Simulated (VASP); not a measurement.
# Cu2W (P6/mmm) in VASP: a series of runs, part 2 of 2

VASP 6.6.1. Earlier steps stand in the parts before.

### Step 3. Relaxation of cell and atoms, PBE

This run uses another cell than the first one, of 13.21 Å³/atom, 0.997 times its volume.

Input file INCAR:

```
SYSTEM = Cu2W
PREC = Accurate
ENCUT = 600
EDIFF = 1E-6
ISMEAR = 0
SIGMA = 0.1
LREAL = .FALSE.
LASPH = .TRUE.
NELM = 100
ALGO = Normal
ISIF = 3
LWAVE = .FALSE.
LCHARG = .FALSE.
GGA = PE
IBRION = 2
NSW = 100
EDIFFG = -0.01
```

Input file KPOINTS:

```
Automatic mesh
0
G
  12 12 18
  0 0 0
```

Input file POSCAR:

```
Cu2W
1.0
    4.2399416918      0.0000000000      0.0000000000
   -2.1199708459      3.6718972157      0.0000000000
    0.0000000000      0.0000000000      2.5457220973
Cu W
2 1
Direct
    0.3333333333      0.6666666667      0.5000000000
    0.6666666667      0.3333333333      0.5000000000
    0.0000000000      0.0000000000      0.0000000000
```

Potentials or basis: VASP PAW PBE potentials, release 64 (Cu, W_sv).

Command:

```
> cat potpaw_PBE.64/Cu/POTCAR potpaw_PBE.64/W_sv/POTCAR > POTCAR
> mpirun -np 1 vasp_std > vasp.out
```

OUTCAR:

```text
SYSTEM = Cu2W
   PREC = Accurate
   ENCUT = 600
   EDIFF = 1E-6
   ISMEAR = 0
   LREAL = .FALSE.
   LASPH = .TRUE.
   NELM = 100
   ISIF = 3
   GGA = PE
   IBRION = 2
   NSW = 100
   EDIFFG = -0.01

 ion  position               nearest neighbor table
   1  0.333  0.667  0.500-   2 2.45   2 2.45   2 2.45   3 2.76   3 2.76   3 2.76   3 2.76   3 2.76
                             3 2.76
   2  0.667  0.333  0.500-   1 2.45   1 2.45   1 2.45   3 2.76   3 2.76   3 2.76   3 2.76   3 2.76
                             3 2.76
   3  0.000  0.000  0.000-   1 2.76   2 2.76   1 2.76   2 2.76   2 2.76   2 2.76   1 2.76   1 2.76
                             2 2.76   2 2.76   1 2.76   1 2.76

  LATTYP: Found a hexagonal cell.
 ALAT       =     4.2399416918
 C/A-ratio  =     0.6004144119

  Lattice vectors:

 A1 = (   4.2399416918,   0.0000000000,   0.0000000000)
 A2 = (  -2.1199708459,   3.6718972157,   0.0000000000)
 A3 = (   0.0000000000,   0.0000000000,   2.5457220973)

Analysis of symmetry for initial positions (statically):
=====================================================================
 Subroutine PRICEL returns:
 Original cell was already a primitive cell.

[... 181 lines left out ...]
  -------------------------------------------------------------------------------------
  Total        0.0454778      0.0454778      1.0303223      0.0000000      0.0000000      0.0000000
  in kB        1.8384351      1.8384351     41.6506973      0.0000000      0.0000000      0.0000000
  external PRESSURE =      15.1091892 kB  Pullay stress =       0.0000000 kB
[... 172 lines left out ...]
--------------------------------------- Ionic step        6  -------------------------------------------

 number of electron      35.9999984 magnetization

 Free energy of the ion-electron system (eV)
  ---------------------------------------------------
  ext. energy  EPLUGINS =         0.00000000
  ---------------------------------------------------
  free energy    TOTEN  =       -19.26374727 eV

  energy without entropy =      -19.24856003  energy(sigma->0) =      -19.25615365

 E-fermi :   9.3660     XC(G=0): -13.0498

 val. band max:        9.3659058727   @ k =   0.1667   0.0833   0.3889
 cond. band min:       9.3740695708   @ k =   0.2500   0.2500   0.2778
 fundamental gap:      0.0081636981
 Fermi energy:         9.3659942412

 k-point     1 :       0.0000    0.0000    0.0000
  band No.  band energies     occupation
      1     -65.0425      2.00000
      2     -29.3229      2.00000
      3     -29.3229      2.00000
      4     -28.3641      2.00000
      5      -0.4320      2.00000
      6       4.0520      2.00000
[... 589 lines left out ...]
     21      12.0271      0.00000
     22      12.6520      0.00000

 [... further k-points ...]

------------------------ aborting loop because EDIFF is reached ----------------------------------------

  FORCE on cell =-STRESS in cart. coord.  units (eV):
  Direction    XX          YY          ZZ          XY          YZ          ZX
  --------------------------------------------------------------------------------------
  -------------------------------------------------------------------------------------
  Total        0.0009683      0.0009683      0.0218588      0.0000000      0.0000000      0.0000000
  in kB        0.0388763      0.0388763      0.8775767      0.0000000      0.0000000      0.0000000
  external PRESSURE =       0.3184431 kB  Pullay stress =       0.0000000 kB
[... 18 lines left out ...]
  FREE ENERGIE OF THE ION-ELECTRON SYSTEM (eV)
  ---------------------------------------------------
  free  energy   TOTEN  =       -19.2637472687 eV

  energy  without entropy=      -19.2485600314  energy(sigma->0) =      -19.25615365

 reached required accuracy - stopping structural energy minimisation
```

CONTCAR:

```text
Cu2W
   1.00000000000000
     4.2247496916160463   -0.0000000000000000    0.0000000000000000
    -2.1123748458080231    3.6587405576060061   -0.0000000000000000
     0.0000000000000000    0.0000000000000000    2.5817776912879764
  Cu              W
     2     1
Direct
     0.3333333332999970    0.6666666667000030    0.5000000000000000
     0.6666666667000030    0.3333333332999970    0.5000000000000000
     0.0000000000000000    0.0000000000000000    0.0000000000000000

  0.00000000E+00  0.00000000E+00  0.00000000E+00
  0.00000000E+00  0.00000000E+00  0.00000000E+00
  0.00000000E+00  0.00000000E+00  0.00000000E+00
```

Wall time 4.6 min (1 thread of Intel Xeon 6975P-C (Granite Rapids), shared host); peak memory 0.33 GiB.

Results:

| Item | Value |
| --- | --- |
| Free energy | -19.2637 eV |
| Relaxed volume | 13.30 Å³/atom |
| Relaxed cell | a = 4.225 Å, b = 4.225 Å, c = 2.582 Å, α = 90.00°, β = 90.00°, γ = 120.00° |
| Space group after relaxing (to 0.05 Å) | P6/mmm (No. 191) |
| Energy gained by relaxing | 2.4 meV/atom |
| Ionic steps | 6 |
| Pressure after relaxing | 0.0 GPa |
| Band gap on the k mesh | none (metal or under the smearing width) |

The path:
| step | energy change (eV) | largest force (eV/Å) | pressure (GPa) | volume (Å³) |
| --- | --- | --- | --- | --- |
| 1 | 0.0000 | 0.0000 | 1.51 | 39.63 |
| 2 | -0.0041 | 0.0000 | -2.18 | 40.35 |
| 3 | -0.0057 | 0.0000 | -0.91 | 40.10 |
| 4 | -0.0072 | 0.0000 | 0.07 | 39.86 |
| 5 | -0.0072 | 0.0000 | 0.17 | 39.89 |
| 6 | -0.0072 | 0.0000 | 0.03 | 39.91 |

Final structure:
```yaml
crystal:
  lattice:
    - [4.22475, 0.00000, 0.00000]
    - [-2.11237, 3.65874, 0.00000]
    - [0.00000, 0.00000, 2.58178]
  atoms:
    - { symbol: Cu, position: [0.33333, 0.66667, 0.50000] }
    - { symbol: Cu, position: [0.66667, 0.33333, 0.50000] }
    - { symbol: W, position: [0.00000, 0.00000, 0.00000] }
```

Spin-orbit coupling is left out, which matters for the levels of W.

### Step 4. Single point, PBE

This run uses another cell than the first one, of 13.21 Å³/atom, 0.997 times its volume.

Input file INCAR:

```
SYSTEM = Cu2W
ALGO = Normal
EDIFF = 1E-6
ENCUT = 520
GGA = PE
ISIF = 2
ISMEAR = 0
LASPH = .TRUE.
LCHARG = .TRUE.
LELF = .TRUE.
LREAL = .FALSE.
LVHAR = .TRUE.
LWAVE = .FALSE.
NBANDS = 25
NELM = 100
PREC = Accurate
SIGMA = 0.1
```

Input file KPOINTS:

```
k-points
0
G
  6 6 6
  0 0 0
```

POSCAR, as its differences from that of step 3:

```diff
@@ -3,3 +3,3 @@
     4.2399416918      0.0000000000      0.0000000000
-   -2.1199708459      3.6718972157      0.0000000000
+   -2.1199708459      3.6718972156      0.0000000000
     0.0000000000      0.0000000000      2.5457220973
```

Command:

```
> cat potpaw_PBE.64/Cu/POTCAR potpaw_PBE.64/W_sv/POTCAR > POTCAR
> mpirun -np 1 vasp_std > vasp.out
```

Wall time 12 s (1 thread of Intel Xeon 6975P-C (Granite Rapids), shared host); peak memory 0.16 GiB.

Results (log left out):

* Free energy: -19.3461 eV
* Pressure: 0.7 GPa
* Band gap on the k mesh: none (metal or under the smearing width)

Stress tensor (GPa, compression positive):
```
0.74 0.00 0.00
0.00 0.74 0.00
0.00 0.00 0.60
```

Levels at points of the mesh, in eV from the Fermi level:
```tsv
k point	band 15	band 16	band 17	band 18	band 19	band 20	band 21	band 22
(0.00, 0.00, 0.00)	-2.86	-2.86	-2.69	-2.69	3.21	3.21	4.05	4.82
(0.50, 0.00, 0.00)	-2.92	-2.72	-2.59	-0.72	-0.11	0.02	2.85	3.26
(0.00, 0.00, 0.50)	-2.24	-0.95	-0.95	-0.30	1.21	1.21	6.03	6.03
(0.50, 0.00, 0.50)	-2.86	-1.85	-1.37	0.15	0.63	1.14	1.88	6.09
```

Caveat: the k mesh is coarse (spacing up to 0.41 Å⁻¹), so the values aren't converged.

### Step 5. Overview

| task | cell | k mesh | cutoff (eV) | mesh quality | gap on the mesh (eV) | pressure (GPa) |
| --- | --- | --- | --- | --- | --- | --- |
| single point | P6/mmm, 13.25 Å³/atom | 12 × 12 × 18 | 520 | not flagged | none | 0.7 |
| relaxation of cell and atoms | relaxed | 12 × 12 × 18 | 600 | not flagged | none | 0.0 |
| single point | P6/mmm, 13.21 Å³/atom | 6 × 6 × 6 | 520 | coarse | none | 0.7 |

Alike in all rows: level PBE; potentials or basis VASP PAW PBE potentials, release 64 (Cu, W_sv); no spin polarisation; smearing gaussian 0.1 eV.

Caveats: some runs use coarse meshes.

Absolute energies hang on the potentials; compare differences alone.
